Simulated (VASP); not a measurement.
A convergence study with VASP on CeO2 (fluorite): one setting is varied, all else stays as given below, so the limit is that of these other settings. The cell's lengths are 1 % over those of the tabulated start and one atom is moved, so it is off equilibrium.

```yaml
crystal:
  lattice:
    - [0.00000, 2.73205, 2.73205]
    - [2.73205, 0.00000, 2.73205]
    - [2.73205, 2.73205, 0.00000]
  atoms:
    - { symbol: Ce, position: [0.00000, 0.00000, 0.00000] }
    - { symbol: O, position: [0.25000, 0.25000, 0.25000] }
    - { symbol: O, position: [0.73891, 0.76109, 0.76109] }
```

Calculation: PBE GGA, VASP's PBE PAW potentials (set 64) (plane waves; VASP). The tightest run used: 1000 eV cut-off, 8×8×8 Γ-centred mesh, Gaussian smearing of 0.050 eV, potentials Ce O.

The reference is ENCUT = 1000, which took about 3 core-minutes. Times come from single runs on busy shared machines, so they are rough: good to a factor of about 2.

Problem. Of the settings ENCUT = 250; ENCUT = 300; ENCUT = 350; ENCUT = 400; ENCUT = 450; ENCUT = 500; ENCUT = 550; ENCUT = 600; ENCUT = 650; ENCUT = 700; ENCUT = 750; ENCUT = 800; ENCUT = 850; ENCUT = 1000, which is the lowest that keeps the difference from the reference in E (eV/atom) within 0.005 from there on, and what does it cost?

Solution. ENCUT = 450; its cost over the reference is about 1/3.
```tsv
setting	difference in E (eV/atom)	cost over the reference
ENCUT = 250	0.2102	about 1/6
ENCUT = 300	0.0877	about 1/8
ENCUT = 350	0.0281	about 1/7
ENCUT = 400	0.0129	about 1/3
ENCUT = 450	0.0014	about 1/3
ENCUT = 500	0.0021	about 1/2
ENCUT = 550	0.0019	within a factor of 2
ENCUT = 600	0.0005	about 1/2
ENCUT = 650	0.0005	about 1/2
ENCUT = 700	0.0013	within a factor of 2
ENCUT = 750	0.0010	within a factor of 2
ENCUT = 800	0.0007	within a factor of 2
ENCUT = 850	0.0003	within a factor of 2
ENCUT = 1000	0.0000	reference
```

Left out are rungs that failed or repeat a setting and relaxations that didn't move; long series are thinned to 24 rows.

The compound is CeO2 in the fluorite structure. The cell was not relaxed at this level, it is distorted from the ideal structure. The run is not spin-polarised, so no magnetic state was tried.
